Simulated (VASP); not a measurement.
OSZICAR of a VASP run on Hf31LaO64:

OSZICAR:
```
...
RMM:   5    -0.967290922935E+03   -0.45653E-06   -0.30118E-05   450   0.244E-02
  43 F= -.96729092E+03 E0= -.96725422E+03  d E =-.112645E-02
       N       E                     dE             d eps       ncg     rms          rms(c)
DAV:   1    -0.967287961967E+03    0.29605E-02   -0.12305E+00   632   0.234E+00    0.273E-01
RMM:   2    -0.967291025308E+03   -0.30633E-02   -0.32327E-02   819   0.619E-01    0.145E-01
RMM:   3    -0.967291964968E+03   -0.93966E-03   -0.82548E-03   868   0.144E-01    0.226E-01
RMM:   4    -0.967291684348E+03    0.28062E-03   -0.20377E-03   851   0.585E-02    0.741E-02
RMM:   5    -0.967291684691E+03   -0.34353E-06   -0.42211E-04   767   0.311E-02    0.601E-02
RMM:   6    -0.967291652636E+03    0.32055E-04   -0.14987E-04   727   0.314E-02    0.263E-02
RMM:   7    -0.967291657792E+03   -0.51559E-05   -0.56180E-05   526   0.217E-02
  44 F= -.96729166E+03 E0= -.96725486E+03  d E =-.734856E-03
       N       E                     dE             d eps       ncg     rms          rms(c)
DAV:   1    -0.967291442394E+03    0.21024E-03   -0.91436E-02   680   0.640E-01    0.731E-02
RMM:   2    -0.967291722073E+03   -0.27968E-03   -0.29197E-03   819   0.169E-01    0.425E-02
RMM:   3    -0.967291782183E+03   -0.60110E-04   -0.54127E-04   806   0.376E-02    0.618E-02
RMM:   4    -0.967291756547E+03    0.25635E-04   -0.12170E-04   538   0.245E-02    0.185E-02
RMM:   5    -0.967291756858E+03   -0.31090E-06   -0.33206E-05   456   0.259E-02
  45 F= -.96729176E+03 E0= -.96725489E+03  d E =-.833923E-03
       N       E                     dE             d eps       ncg     rms          rms(c)
DAV:   1    -0.967291060216E+03    0.69633E-03   -0.39613E-01   624   0.133E+00    0.168E-01
RMM:   2    -0.967292122393E+03   -0.10622E-02   -0.11257E-02   827   0.365E-01    0.995E-02
RMM:   3    -0.967292405249E+03   -0.28286E-03   -0.28305E-03   860   0.847E-02    0.128E-01
RMM:   4    -0.967292324867E+03    0.80382E-04   -0.72077E-04   822   0.358E-02    0.560E-02
RMM:   5    -0.967292314963E+03    0.99046E-05   -0.16225E-04   634   0.246E-02    0.372E-02
RMM:   6    -0.967292303125E+03    0.11837E-04   -0.64011E-05   581   0.305E-02    0.165E-02
RMM:   7    -0.967292305245E+03   -0.21195E-05   -0.31460E-05   473   0.210E-02
  46 F= -.96729231E+03 E0= -.96725541E+03  d E =-.548387E-03
       N       E                     dE             d eps       ncg     rms          rms(c)
DAV:   1    -0.967292303929E+03   -0.80371E-06   -0.57399E-03   784   0.162E-01    0.205E-02
RMM:   2    -0.967292318979E+03   -0.15050E-04   -0.16363E-04   685   0.378E-02    0.135E-02
RMM:   3    -0.967292321189E+03   -0.22099E-05   -0.28744E-05   438   0.189E-02    0.140E-02
RMM:   4    -0.967292320480E+03    0.70863E-06   -0.11167E-05   372   0.180E-02
  47 F= -.96729232E+03 E0= -.96725547E+03  d E =-.563622E-03
       N       E                     dE             d eps       ncg     rms          rms(c)
DAV:   1    -0.967291680101E+03    0.64109E-03   -0.36665E-01   640   0.128E+00    0.162E-01
RMM:   2    -0.967292558130E+03   -0.87803E-03   -0.91078E-03   804   0.345E-01    0.995E-02
RMM:   3    -0.967292824118E+03   -0.26599E-03   -0.25133E-03   852   0.828E-02    0.131E-01
RMM:   4    -0.967292723312E+03    0.10081E-03   -0.57846E-04   815   0.370E-02    0.486E-02
RMM:   5    -0.967292716648E+03    0.66640E-05   -0.11216E-04   585   0.230E-02    0.327E-02
RMM:   6    -0.967292708906E+03    0.77425E-05   -0.49137E-05   512   0.302E-02
  48 F= -.96729271E+03 E0= -.96725599E+03  d E =-.388426E-03
       N       E                     dE             d eps       ncg     rms          rms(c)
DAV:   1    -0.967292665236E+03    0.51413E-04   -0.63332E-03   840   0.170E-01    0.263E-02
RMM:   2    -0.967292688022E+03   -0.22786E-04   -0.20777E-04   718   0.395E-02    0.257E-02
RMM:   3    -0.967292687321E+03    0.70081E-06   -0.43620E-05   488   0.189E-02    0.152E-02
RMM:   4    -0.967292688106E+03   -0.78495E-06   -0.17082E-05   401   0.220E-02
  49 F= -.96729269E+03 E0= -.96725589E+03  d E =-.367626E-03
       N       E                     dE             d eps       ncg     rms          rms(c)
DAV:   1    -0.967292696701E+03   -0.93797E-05   -0.32892E-03   720   0.122E-01    0.148E-02
RMM:   2    -0.967292703503E+03   -0.68018E-05   -0.70973E-05   538   0.310E-02    0.643E-03
RMM:   3    -0.967292705941E+03   -0.24380E-05   -0.21933E-05   409   0.227E-02    0.635E-03
RMM:   4    -0.967292706457E+03   -0.51603E-06   -0.89218E-06   367   0.170E-02
  50 F= -.96729271E+03 E0= -.96725590E+03  d E =-.385977E-03
       N       E                     dE             d eps       ncg     rms          rms(c)
DAV:   1    -0.967292405014E+03    0.30093E-03   -0.22415E-01   624   0.999E-01    0.121E-01
RMM:   2    -0.967292850525E+03   -0.44551E-03   -0.47863E-03   755   0.286E-01    0.599E-02
RMM:   3    -0.967293044791E+03   -0.19427E-03   -0.19305E-03   795   0.784E-02    0.706E-02
RMM:   4    -0.967293029186E+03    0.15605E-04   -0.41259E-04   747   0.353E-02    0.306E-02
RMM:   5    -0.967293030173E+03   -0.98717E-06   -0.69951E-05   529   0.215E-02
  51 F= -.96729303E+03 E0= -.96725629E+03  d E =-.323717E-03
       N       E                     dE             d eps       ncg     rms          rms(c)
DAV:   1    -0.967293026308E+03    0.28778E-05   -0.38783E-03   856   0.134E-01    0.238E-02
RMM:   2    -0.967293045956E+03   -0.19648E-04   -0.11446E-04   660   0.266E-02    0.398E-02
RMM:   3    -0.967293034233E+03    0.11723E-04   -0.27263E-05   432   0.233E-02    0.117E-02
RMM:   4    -0.967293035765E+03   -0.15316E-05   -0.12391E-05   375   0.167E-02
  52 F= -.96729304E+03 E0= -.96725631E+03  d E =-.329308E-03
       N       E                     dE             d eps       ncg     rms          rms(c)
DAV:   1    -0.967293077845E+03   -0.43612E-04   -0.91131E-02   640   0.634E-01    0.805E-02
RMM:   2    -0.967293340335E+03   -0.26249E-03   -0.28170E-03   836   0.178E-01    0.455E-02
RMM:   3    -0.967293404908E+03   -0.64573E-04   -0.61159E-04   834   0.385E-02    0.617E-02
RMM:   4    -0.967293381940E+03    0.22968E-04   -0.14193E-04   575   0.235E-02    0.241E-02
RMM:   5    -0.967293383143E+03   -0.12026E-05   -0.39491E-05   464   0.241E-02
  53 F= -.96729338E+03 E0= -.96725656E+03  d E =-.347378E-03
       N       E                     dE             d eps       ncg     rms          rms(c)
DAV:   1    -0.967293383629E+03   -0.16892E-05   -0.48391E-03   672   0.146E-01    0.210E-02
RMM:   2    -0.967293398997E+03   -0.15367E-04   -0.15966E-04   707   0.373E-02    0.171E-02
RMM:   3    -0.967293401264E+03   -0.22671E-05   -0.41706E-05   481   0.216E-02    0.119E-02
RMM:   4    -0.967293401856E+03   -0.59217E-06   -0.16859E-05   395   0.225E-02
  54 F= -.96729340E+03 E0= -.96725664E+03  d E =-.366091E-03
       N       E                     dE             d eps       ncg     rms          rms(c)
DAV:   1    -0.967293423171E+03   -0.21907E-04   -0.48298E-02   632   0.460E-01    0.637E-02
RMM:   2    -0.967293564029E+03   -0.14086E-03   -0.15365E-03   829   0.125E-01    0.364E-02
RMM:   3    -0.967293596838E+03   -0.32809E-04   -0.33296E-04   791   0.304E-02    0.461E-02
RMM:   4    -0.967293582547E+03    0.14292E-04   -0.76835E-05   514   0.251E-02    0.169E-02
RMM:   5    -0.967293584793E+03   -0.22462E-05   -0.31264E-05   439   0.225E-02
  55 F= -.96729358E+03 E0= -.96725679E+03  d E =-.182937E-03
       N       E                     dE             d eps       ncg     rms          rms(c)
DAV:   1    -0.967293578052E+03    0.44946E-05   -0.14313E-03   840   0.799E-02    0.147E-02
RMM:   2    -0.967293584129E+03   -0.60770E-05   -0.39065E-05   465   0.175E-02    0.218E-02
RMM:   3    -0.967293581279E+03    0.28502E-05   -0.14445E-05   374   0.237E-02    0.762E-03
RMM:   4    -0.967293582000E+03   -0.72147E-06   -0.67751E-06   364   0.955E-03
  56 F= -.96729358E+03 E0= -.96725680E+03  d E =-.180144E-03
       N       E                     dE             d eps       ncg     rms          rms(c)
DAV:   1    -0.967293565569E+03    0.15710E-04   -0.39399E-02   656   0.418E-01    0.542E-02
RMM:   2    -0.967293682374E+03   -0.11680E-03   -0.12790E-03   820   0.117E-01    0.279E-02
RMM:   3    -0.967293711472E+03   -0.29099E-04   -0.27972E-04   758   0.273E-02    0.389E-02
RMM:   4    -0.967293703263E+03    0.82097E-05   -0.67867E-05   497   0.269E-02
  57 F= -.96729370E+03 E0= -.96725689E+03  d E =-.121262E-03
       N       E                     dE             d eps       ncg     rms          rms(c)
DAV:   1    -0.967293706857E+03    0.46151E-05   -0.13273E-03   824   0.810E-02    0.168E-02
RMM:   2    -0.967293717861E+03   -0.11004E-04   -0.37155E-05   474   0.161E-02    0.339E-02
RMM:   3    -0.967293708201E+03    0.96608E-05   -0.12579E-05   368   0.248E-02    0.700E-03
RMM:   4    -0.967293708963E+03   -0.76198E-06   -0.55209E-06   362   0.885E-03
  58 F= -.96729371E+03 E0= -.96725690E+03  d E =-.126962E-03
       N       E                     dE             d eps       ncg     rms          rms(c)
DAV:   1    -0.967293757123E+03   -0.48922E-04   -0.20905E-02   656   0.303E-01    0.388E-02
RMM:   2    -0.967293820604E+03   -0.63481E-04   -0.69803E-04   821   0.840E-02    0.199E-02
RMM:   3    -0.967293836149E+03   -0.15545E-04   -0.13822E-04   623   0.229E-02    0.310E-02
RMM:   4    -0.967293831188E+03    0.49612E-05   -0.39149E-05   457   0.284E-02
  59 F= -.96729383E+03 E0= -.96725701E+03  d E =-.122225E-03
```

Q: Which electronic solver shows in the log?

A: Each ionic step shown in full opens with blocked Davidson (DAV) and then goes on with RMM-DIIS (RMM). The INCAR had ALGO = Fast.

Q: Can the final energy be trusted as converged?

A: The calculation finished and met its thresholds. It stopped with EDIFF = 1E-5, NELM = 100, NSW = 120 and EDIFFG = -0.03 after 59 ionic steps (PBE GGA, plane waves, VASP's PBE PAW potentials (set 64)).  The cell is charged, with a uniform compensating background. The supercell is sampled at Γ alone, which is coarse: total energies, pressure and levels can be off, energies of defects by several tenths of an eV.

The cell is a supercell with a defect, built from HfO2 (fluorite, the high-temperature cubic form, which is unstable at 0 K; the monoclinic form is the stable one): La_Hf, charge +1. The run is not spin-polarised, so no state with unpaired spins was tried.
